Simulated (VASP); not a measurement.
Consider the following.

```yaml
crystal:
  lattice:
    - [2.93271, 0.00000, 0.00000]
    - [-1.46635, 2.53980, 0.00000]
    - [0.00000, 0.00000, 24.78896]
  atoms:
    - { symbol: Ag, position: [0.00000, 0.00000, 0.35549] }
    - { symbol: Ag, position: [0.66667, 0.33333, 0.45162] }
    - { symbol: Ag, position: [0.33333, 0.66667, 0.54838] }
    - { symbol: Ag, position: [0.00000, 0.00000, 0.64451] }
```

Level of theory: PBE GGA, VASP's PBE PAW potentials (set 64) (plane waves; VASP 6.6.1). Settings: PREC = Normal, 400 eV cut-off, 11×11×1 Γ-centred mesh, first-order Methfessel-Paxton smearing of 0.10 eV, potentials Ag.

**Question.** Predict the energy per atom (σ→0), band gap (on the k-mesh) with the smallest direct gap where there is one.

**Answer.** 
| Property | Result |
|---|---|
| band gap (on the k-mesh) | none (metal, semimetal or under 0.01 eV) |
| energy per atom (σ→0) | -2.553 eV/atom |

The cell is a thin slab with vacuum, built from Ag (fcc): (111) face.
